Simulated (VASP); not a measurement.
# SnBi3O3 (Pm-3m) in VASP: further runs

Runs on SnBi3O3. Level: PBE. Tasks: single point.

Program: VASP 6.6.1. These are calculated values, not measurements. Logs are shortened: lines on timing, memory, paths and dates and some standing lists are left out, and cuts for length are marked.

### Step 1. The cell of the first run

The structure is cubic, space group Pm-3m (No. 221). The conventional cell has a = 5.350 Å, b = 5.350 Å, c = 5.350 Å, α = 90.00°, β = 90.00°, γ = 90.00°. Sn (site symmetry m-3m) has 6 Bi at 2.68 Å as nearest neighbours. Around Bi (site symmetry 4/mmm) lie 2 Sn at 2.68 Å and 4 O at 2.68 Å. Around O (site symmetry 4/mmm) lie 4 Bi at 2.68 Å.

The cell was built by a generator and needn't be a form met in nature.

### Step 2. Single point, PBE (species swapped into the Ca3PCl3 type (Pm-3m, No. 221))

INCAR reads:

```
SYSTEM = SnBi3O3
PREC = Accurate ; ENCUT = 520
EDIFF = 1E-7 ; ISMEAR = 0
SIGMA = 0.1 ; LREAL = .False.
LASPH = .True. ; NELM = 80
ALGO = Fast ; ISIF = 2
LWAVE = .False. ; LCHARG = .False.
GGA = PE ; NBANDS = 48
```

KPOINTS reads:

```
Automatic mesh
0
Gamma
  4 4 4
  0 0 0
```

POSCAR reads:

```
SnBi3O3
1.0
    5.3503344700      0.0000000000      0.0000000000
    0.0000000000      5.3503344700      0.0000000000
    0.0000000000      0.0000000000      5.3503344700
Sn Bi O
1 3 3
Direct
    0.0000000000      0.0000000000      0.0000000000
    0.0000000000      0.5000000000      0.0000000000
    0.0000000000      0.0000000000      0.5000000000
    0.5000000000      0.0000000000      0.0000000000
    0.5000000000      0.5000000000      0.0000000000
    0.0000000000      0.5000000000      0.5000000000
    0.5000000000      0.0000000000      0.5000000000
```

Potentials or basis: VASP PAW PBE potentials, release 64 (Sn_d, Bi_d, O).

The run is started by

```bash
$ cat potpaw_PBE.64/Sn_d/POTCAR potpaw_PBE.64/Bi_d/POTCAR potpaw_PBE.64/O/POTCAR > POTCAR
$ mpirun -np 1 vasp_std > vasp.out
```

OUTCAR:

```text
SYSTEM = SnBi3O3
   PREC = Accurate
   ENCUT = 520
   EDIFF = 1E-7
   ISMEAR = 0
   LREAL = .False.
   LASPH = .True.
   NELM = 80
   ISIF = 2
   GGA = PE

 ion  position               nearest neighbor table
   1  0.000  0.000  0.000-   2 2.68   3 2.68   4 2.68   3 2.68   2 2.68   4 2.68
   2  0.000  0.500  0.000-   1 2.68   5 2.68   6 2.68   6 2.68   1 2.68   5 2.68   3 3.78   4 3.78
                             3 3.78   4 3.78   3 3.78   4 3.78   3 3.78   4 3.78
   3  0.000  0.000  0.500-   1 2.68   6 2.68   7 2.68   1 2.68   6 2.68   7 2.68   2 3.78   4 3.78
                             2 3.78   4 3.78   2 3.78   4 3.78   2 3.78   4 3.78
   4  0.500  0.000  0.000-   1 2.68   5 2.68   7 2.68   7 2.68   5 2.68   1 2.68   2 3.78   2 3.78
                             3 3.78   3 3.78   2 3.78   3 3.78   3 3.78   2 3.78
   5  0.500  0.500  0.000-   2 2.68   4 2.68   4 2.68   2 2.68
   6  0.000  0.500  0.500-   2 2.68   3 2.68   2 2.68   3 2.68
   7  0.500  0.000  0.500-   3 2.68   4 2.68   4 2.68   3 2.68

  LATTYP: Found a simple cubic cell.
 ALAT       =     5.3503344700

  Lattice vectors:

 A1 = (   5.3503344700,   0.0000000000,   0.0000000000)
 A2 = (   0.0000000000,   5.3503344700,   0.0000000000)
 A3 = (   0.0000000000,   0.0000000000,   5.3503344700)

Analysis of symmetry for initial positions (statically):
=====================================================================
 Subroutine PRICEL returns:
 Original cell was already a primitive cell.

 Routine SETGRP: Setting up the symmetry group for a
 simple cubic supercell.

 Subroutine GETGRP returns: Found 48 space group operations
 (whereof 48 operations were pure point group operations)
 out of a pool of 48 trial point group operations.

The static configuration has the point symmetry O_h .

Analysis of symmetry for dynamics (positions and initial velocities):
=====================================================================
 Subroutine PRICEL returns:
 Original cell was already a primitive cell.

 Routine SETGRP: Setting up the symmetry group for a
 simple cubic supercell.

 Subroutine GETGRP returns: Found 48 space group operations
 (whereof 48 operations were pure point group operations)
 out of a pool of 48 trial point group operations.

The dynamic configuration has the point symmetry O_h .

 Subroutine INISYM returns: Found 48 space group operations
 (whereof 48 operations are pure point group operations),
 and found     1 'primitive' translations

----------------------------------------------------------------------------------------

                                     Primitive cell

  volume of cell :     153.1591

  direct lattice vectors                    reciprocal lattice vectors
     5.350334470  0.000000000  0.000000000     0.186904203  0.000000000  0.000000000
     0.000000000  5.350334470  0.000000000     0.000000000  0.186904203  0.000000000
     0.000000000  0.000000000  5.350334470     0.000000000  0.000000000  0.186904203

  length of vectors
     5.350334470  5.350334470  5.350334470     0.186904203  0.186904203  0.186904203

  position of ions in fractional coordinates (direct lattice)
     0.000000000  0.000000000  0.000000000
     0.000000000  0.500000000  0.000000000
     0.000000000  0.000000000  0.500000000
     0.500000000  0.000000000  0.000000000
     0.500000000  0.500000000  0.000000000
     0.000000000  0.500000000  0.500000000
     0.500000000  0.000000000  0.500000000

  ion indices of the primitive-cell ions
   primitive index   ion index
                 1           1
                 2           2
                 3           3
                 4           4
                 5           5
                 6           6
                 7           7

----------------------------------------------------------------------------------------

 KPOINTS: Automatic mesh

Automatic generation of k-mesh.
 Grid dimensions read from file:
 generate k-points for:    4    4    4

 Generating k-lattice:

  Cartesian coordinates                     Fractional coordinates (reciprocal lattice)
     0.046726051  0.000000000  0.000000000     0.250000000  0.000000000  0.000000000
     0.000000000  0.046726051  0.000000000     0.000000000  0.250000000  0.000000000
     0.000000000  0.000000000  0.046726051     0.000000000  0.000000000  0.250000000

  Length of vectors
     0.046726051  0.046726051  0.046726051

  Shift w.r.t. Gamma in fractional coordinates (k-lattice)
     0.000000000  0.000000000  0.000000000

 Subroutine IBZKPT returns following result:
 ===========================================

 Found     10 irreducible k-points:

 Following reciprocal coordinates:
            Coordinates               Weight
  0.000000  0.000000  0.000000      1.000000
  0.250000  0.000000  0.000000      6.000000
  0.500000  0.000000  0.000000      3.000000
  0.250000  0.250000  0.000000     12.000000
  0.500000  0.250000  0.000000     12.000000
  0.500000  0.500000  0.000000      3.000000
  0.250000  0.250000  0.250000      8.000000
  0.500000  0.250000  0.250000     12.000000
  0.500000  0.500000  0.250000      6.000000
  0.500000  0.500000  0.500000      1.000000
   k-points           NKPTS =     10   k-points in BZ     NKDIM =     10   number of bands    NBANDS=     48
   number of dos      NEDOS =    301   number of ions     NIONS =      7
   total plane-waves  NPLWV =  64000
   dimension x,y,z NGX =    40 NGY =   40 NGZ =   40
   dimension x,y,z NGXF=    80 NGYF=   80 NGZF=   80
   ions per type =               1   3   3
   NGX,Y,Z   is equivalent  to a cutoff of  12.43, 12.43, 12.43 a.u.
   NGXF,Y,Z  is equivalent  to a cutoff of  24.86, 24.86, 24.86 a.u.
 SYSTEM =  SnBi3O3
   PREC   = accura    normal or accurate (medium, high low for compatibility)
   ISTART =      0    job   : 0-new  1-cont  2-samecut
   ICHARG =      2    charge: 1-file 2-atom 10-const
   ISPIN  =      1    spin polarized calculation?
   LNONCOLLINEAR =      F non collinear calculations
   LSORBIT =      F    spin-orbit coupling
   LASPH  =      T    aspherical Exc in radial PAW
   ENCUT  =  520.0 eV  38.22 Ry    6.18 a.u.   9.95  9.95  9.95*2*pi/ulx,y,z
   NELM   =     80;   NELMIN=  2; NELMDL= -5     # of ELM steps
   EDIFF  = 0.1E-06   stopping-criterion for ELM
   LREAL  =      F    real-space projection
   EDIFFG = 0.1E-05   stopping-criterion for IOM
   NSW    =      0    number of steps for IOM
   IBRION =     -1    ionic relax: 0-MD 1-quasi-New 2-CG
   NFREE  =      0    steps in history (QN), initial steepest desc. (CG)
   ISIF   =      2    stress and relaxation
   ISYM   =      2    0-nonsym 1-usesym 2-fastsym
   POTIM  = 0.5000    time-step for ionic-motion
   TEBEG  =    0.0;   TEEND  =   0.0 temperature during run
   PSTRESS=    0.0 pullay stress
   NELECT =      77.0000    total number of electrons
   NUPDOWN=      -1.0000    fix difference up-down
   EMIN   =  10.00;   EMAX   =-10.00  energy-range for DOS
   EFERMI =   0.00;   METHOD = LEGACY
   ISMEAR =     0;   SIGMA  =   0.10  broadening in eV -4-tet -1-fermi 0-gaus
   EFERMI_NEDOS =   21; number of points for ismear=-14 and -15
   IALGO  =     68    algorithm
   IMIX   =      4    mixing-type and parameters
     AMIX     =   0.40;   BMIX     =  1.00
     AMIX_MAG =   1.60;   BMIX_MAG =  1.00
  volume/ion in A,a.u.               =      21.88       147.65
  Fermi-wavevector in a.u.,A,eV,Ry     =   1.301740  2.459931 23.055428  1.694526
  Thomas-Fermi vector in A             =   2.432854
   LORBIT       =      0    0 simple, 1 ext, 2 COOP (PROOUT), +10 PAW based schemes
   GGA     = PE    functional components
   LHFCALC =     F    Hartree Fock is set to
   AEXX    =    0.0000 exact exchange contribution
   IVDW    =     0    specifies the selected vdW correction
   LEPSILON=     F    determine dielectric tensor
   LRPA    =     F    only Hartree local field effects (RPA)
 non-spin polarized calculation
 RMM-DIIS sequential band-by-band and
 Gauss-broadening in eV      SIGMA  =   0.10
  energy-cutoff  :      520.00
  volume of cell :      153.16
 maximum number of plane-waves:      4224
 NGX is ok and might be reduce to    40
   NGX = 19   NGY = 19   NGZ = 19

 number of electron      77.0000036 magnetization

 Free energy of the ion-electron system (eV)
  ---------------------------------------------------
  ext. energy  EPLUGINS =         0.00000000
  ---------------------------------------------------
  free energy    TOTEN  =       -28.70309883 eV

  energy without entropy =      -28.66656203  energy(sigma->0) =      -28.68483043

 E-fermi :   5.7631     XC(G=0):  -9.7771

 val. band max:        5.7198094532   @ k =   0.5000   0.5000   0.2500
 cond. band min:       5.7804828943   @ k =   0.5000   0.0000   0.0000
 fundamental gap:      0.0606734412
 Fermi energy:         5.7630570731

 k-point     1 :       0.0000    0.0000    0.0000
  band No.  band energies     occupation
      1     -18.1222      2.00000
      2     -18.1222      2.00000
      3     -17.8933      2.00000
      4     -17.8043      2.00000
      5     -17.8043      2.00000
      6     -17.8043      2.00000
[... 40 lines left out ...]
     47      10.6737      0.00000
     48      10.6738      0.00000

 k-point     2 :       0.2500    0.0000    0.0000
  band No.  band energies     occupation
      1     -18.1217      2.00000
      2     -18.0391      2.00000
      3     -17.8615      2.00000
      4     -17.8035      2.00000
      5     -17.7686      2.00000
      6     -17.7686      2.00000
[... 40 lines left out ...]
     47      12.2737      0.00000
     48      12.8388      0.00000

 k-point     3 :       0.5000    0.0000    0.0000
  band No.  band energies     occupation
      1     -18.1211      2.00000
      2     -17.9827      2.00000
      3     -17.8028      2.00000
      4     -17.7805      2.00000
      5     -17.7117      2.00000
      6     -17.7117      2.00000
[... 346 lines left out ...]
     47       9.6395      0.00000
     48      12.8719      0.00000

 k-point    10 :       0.5000    0.5000    0.5000
  band No.  band energies     occupation
      1     -17.7886      2.00000
      2     -17.7886      2.00000
      3     -17.7886      2.00000
      4     -17.6656      2.00000
      5     -17.6656      2.00000
      6     -17.6656      2.00000
[... 40 lines left out ...]
     47       8.3270      0.00000
     48      10.4717      0.00000

------------------------ aborting loop because EDIFF is reached ----------------------------------------

  FORCE on cell =-STRESS in cart. coord.  units (eV):
  Direction    XX          YY          ZZ          XY          YZ          ZX
  --------------------------------------------------------------------------------------
  -------------------------------------------------------------------------------------
  Total        5.7443898      5.7443898      5.7443898     -0.0000000     -0.0000000     -0.0000000
  in kB       60.0913119     60.0913119     60.0913119     -0.0000000     -0.0000000     -0.0000000
  external PRESSURE =      60.0913119 kB  Pullay stress =       0.0000000 kB

 VOLUME and BASIS-vectors are now :
 -----------------------------------------------------------------------------
  energy-cutoff  :      520.00
  volume of cell :      153.16
      direct lattice vectors                 reciprocal lattice vectors
     5.350334470  0.000000000  0.000000000     0.186904203  0.000000000  0.000000000
     0.000000000  5.350334470  0.000000000     0.000000000  0.186904203  0.000000000
     0.000000000  0.000000000  5.350334470     0.000000000  0.000000000  0.186904203

 POSITION                                       TOTAL-FORCE (eV/Angst)
 -----------------------------------------------------------------------------------
      0.00000      0.00000      0.00000         0.000000      0.000000      0.000000
      0.00000      2.67517      0.00000         0.000000      0.000000      0.000000
      0.00000      0.00000      2.67517         0.000000      0.000000      0.000000
      2.67517      0.00000      0.00000         0.000000      0.000000      0.000000
      2.67517      2.67517      0.00000         0.000000      0.000000      0.000000
      0.00000      2.67517      2.67517         0.000000      0.000000      0.000000
      2.67517      0.00000      2.67517         0.000000      0.000000      0.000000
 -----------------------------------------------------------------------------------
    total drift:                                0.000000      0.000000     -0.000000

  FREE ENERGIE OF THE ION-ELECTRON SYSTEM (eV)
  ---------------------------------------------------
  free  energy   TOTEN  =       -28.7030988287 eV

  energy  without entropy=      -28.6665620282  energy(sigma->0) =      -28.68483043
```

Wall time 1.9 min (1 thread of Intel Xeon Platinum 8488C (Sapphire Rapids), shared host); peak memory 0.27 GiB.

What came out:

| Quantity | Value |
| --- | --- |
| Free energy | -28.7031 eV |
| Pressure | 6.0 GPa |
| Band gap on the k mesh | none (metal or under the smearing width) |

Caveat: spin-orbit coupling is left out, which moves the levels of the heavy elements; an odd number of electrons without spin polarisation forces a metal; a magnetic or distorted state may lie lower.

### Step 3. Single point, PBE (species swapped into the Ca3PCl3 type (Pm-3m, No. 221))

INCAR reads:

```
ALGO     = Normal         # electronic algorithm
EDIFF    = 1E-7           # SCF threshold, eV
ENCUT    = 520            # plane-wave cutoff, eV
GGA      = PE             # functional
ISIF     = 2              # what is computed and relaxed
ISMEAR   = 0              # smearing method
LASPH    = True           # aspherical terms in the spheres
LCHARG   = True           # write CHGCAR
LELF     = True           # ELF
LREAL    = False          # projectors in reciprocal space
LVHAR    = True         
LWAVE    = False          # write WAVECAR
NBANDS   = 48             # bands
NELM     = 100            # most SCF steps
PREC     = Accurate       # precision mode
SIGMA    = 0.1            # smearing width, eV
```

KPOINTS reads:

```
k-points
0
Gamma
  8 8 8
```

POSCAR: that of step 2 with these lines changed.

```diff
@@ -2,5 +2,5 @@
 1.0
-    5.3503344700      0.0000000000      0.0000000000
-    0.0000000000      5.3503344700      0.0000000000
-    0.0000000000      0.0000000000      5.3503344700
+    5.4994082188      0.0000000000      0.0000000000
+    0.0000000000      5.4994082188      0.0000000000
+    0.0000000000      0.0000000000      5.4994082188
 Sn Bi O
```

Potentials or basis: VASP PAW PBE potentials, release 64 (Sn_d, Bi_d, O).

The run is started by

```bash
$ cat potpaw_PBE.64/Sn_d/POTCAR potpaw_PBE.64/Bi_d/POTCAR potpaw_PBE.64/O/POTCAR > POTCAR
$ mpirun -np 1 vasp_std > vasp.out
```

It took 8.4 min on 1 thread of Intel Xeon Platinum 8175M at 2.50GHz (Skylake/Cascade Lake), shared host; peak memory 0.39 GiB.

The run converged. Its results:

| Property | Result |
| --- | --- |
| Free energy | -28.9382 eV |
| Pressure | -0.1 GPa |
| Band gap on the k mesh | none (metal or under the smearing width) |

Levels at points of the mesh, in eV from the Fermi level:
```tsv
k point	band 36	band 37	band 38	band 39	band 40	band 41
(0.00, 0.00, 0.00)	-2.19	-0.92	-0.92	-0.92	3.37	3.37
(0.50, 0.00, 0.00)	-1.27	-0.97	-0.97	0.04	1.16	2.75
(0.50, 0.50, 0.00)	-1.04	-0.81	-0.18	-0.09	-0.09	1.01
(0.50, 0.50, 0.50)	-0.98	-0.98	-0.70	-0.70	0.69	0.69
```

Caveat: spin-orbit coupling is left out, which moves the levels of the heavy elements; an odd number of electrons without spin polarisation forces a metal; a magnetic or distorted state may lie lower.
